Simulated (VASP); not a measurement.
Method: PBE GGA, VASP's PBE PAW potentials (set 64) (plane waves; VASP).

VASP input:

INCAR:
```
ALGO=Fast
EDIFF=1E-5
EDIFFG=-0.03
ENCUT=400
GGA=PE
IBRION=2
ISIF=2
ISMEAR=0
ISYM=0
LASPH=.True.
LCHARG=.False.
LMAXMIX=4
LREAL=Auto
LWAVE=.True.
NELECT=256.0
NELM=100
NELMIN=4
NSW=60
PREC=Normal
SIGMA=0.05
SYSTEM=Ga31As32C
```

KPOINTS:
```
K-points
0
Gamma
  1 1 1
```

### POSCAR
```
Ga31As32C
1.0
 11.5222104212   0.0000000000   0.0000000000
  0.0000000000  11.5222104212   0.0000000000
  0.0000000000   0.0000000000  11.5222104212
Ga As C
31 32 1
Direct
  0.5000000000   0.0000000000   0.0000000000
  0.7500000000   0.2500000000   0.0000000000
  0.7500000000   0.0000000000   0.2500000000
  0.0000000000   0.0000000000   0.0000000000
  0.2500000000   0.2500000000   0.0000000000
  0.5000000000   0.5000000000   0.0000000000
  0.7500000000   0.7500000000   0.0000000000
  0.2500000000   0.0000000000   0.2500000000
  0.5000000000   0.2500000000   0.2500000000
  0.7500000000   0.5000000000   0.2500000000
  0.5000000000   0.0000000000   0.5000000000
  0.7500000000   0.2500000000   0.5000000000
  0.7500000000   0.0000000000   0.7500000000
  0.0000000000   0.5000000000   0.0000000000
  0.2500000000   0.7500000000   0.0000000000
  0.0000000000   0.2500000000   0.2500000000
  0.2500000000   0.5000000000   0.2500000000
  0.5000000000   0.7500000000   0.2500000000
  0.0000000000   0.0000000000   0.5000000000
  0.2500000000   0.2500000000   0.5000000000
  0.7500000000   0.7500000000   0.5000000000
  0.2500000000   0.0000000000   0.7500000000
  0.5000000000   0.2500000000   0.7500000000
  0.7500000000   0.5000000000   0.7500000000
  0.0000000000   0.7500000000   0.2500000000
  0.0000000000   0.5000000000   0.5000000000
  0.2500000000   0.7500000000   0.5000000000
  0.0000000000   0.2500000000   0.7500000000
  0.2500000000   0.5000000000   0.7500000000
  0.5000000000   0.7500000000   0.7500000000
  0.0000000000   0.7500000000   0.7500000000
  0.6250000000   0.1250000000   0.1250000000
  0.8750000000   0.3750000000   0.1250000000
  0.8750000000   0.1250000000   0.3750000000
  0.1250000000   0.1250000000   0.1250000000
  0.3750000000   0.3750000000   0.1250000000
  0.6250000000   0.6250000000   0.1250000000
  0.8750000000   0.8750000000   0.1250000000
  0.3750000000   0.1250000000   0.3750000000
  0.6207370000   0.3718100000   0.3762860000
  0.8750000000   0.6250000000   0.3750000000
  0.6250000000   0.1250000000   0.6250000000
  0.8750000000   0.3750000000   0.6250000000
  0.8750000000   0.1250000000   0.8750000000
  0.1250000000   0.6250000000   0.1250000000
  0.3750000000   0.8750000000   0.1250000000
  0.1250000000   0.3750000000   0.3750000000
  0.3708880000   0.6223310000   0.3729020000
  0.6250000000   0.8750000000   0.3750000000
  0.1250000000   0.1250000000   0.6250000000
  0.3781380000   0.3706690000   0.6216780000
  0.6275280000   0.6223620000   0.6244890000
  0.8750000000   0.8750000000   0.6250000000
  0.3750000000   0.1250000000   0.8750000000
  0.6250000000   0.3750000000   0.8750000000
  0.8750000000   0.6250000000   0.8750000000
  0.1250000000   0.8750000000   0.3750000000
  0.1250000000   0.6250000000   0.6250000000
  0.3750000000   0.8750000000   0.6250000000
  0.1250000000   0.3750000000   0.8750000000
  0.3750000000   0.6250000000   0.8750000000
  0.6250000000   0.8750000000   0.8750000000
  0.1250000000   0.8750000000   0.8750000000
  0.4981490000   0.5003530000   0.4965860000
```

POTCAR, in this order: Ga As C (PBE.64 set). Program: vasp_gam.

The cell is charged, with a uniform compensating background. The supercell is sampled at Γ alone, which is coarse: total energies, pressure and levels can be off, energies of defects by several tenths of an eV.

Q: Predict the energy per atom (σ→0).

A: 
```json
{
 "energy per atom (σ→0)": "-4.125 eV/atom"
}
```

OSZICAR:
```
...
RMM:   5    -0.264033034503E+03   -0.61474E-05   -0.83386E-05   281   0.175E-02
  12 F= -.26403303E+03 E0= -.26399691E+03  d E =-.287438E-02
       N       E                     dE             d eps       ncg     rms          rms(c)
DAV:   1    -0.264033040646E+03   -0.12290E-04   -0.15826E-03   380   0.792E-02    0.120E-02
RMM:   2    -0.264033046881E+03   -0.62348E-05   -0.73351E-05   278   0.160E-02    0.364E-03
RMM:   3    -0.264033047528E+03   -0.64747E-06   -0.84941E-06   182   0.596E-03    0.188E-03
RMM:   4    -0.264033047567E+03   -0.38688E-07   -0.94076E-07   111   0.218E-03
  13 F= -.26403305E+03 E0= -.26399690E+03  d E =-.288745E-02
```

The cell is a supercell with a defect, built from GaAs (zinc blende): C_Ga, charge +1. The run is not spin-polarised, so no state with unpaired spins was tried. It ended without a gap: three levels within 0.03 eV of each other are partly filled (1.56, 1.47 and 0.97 electrons), where a singly charged donor should have a closed shell. The energy belongs to this smeared state.
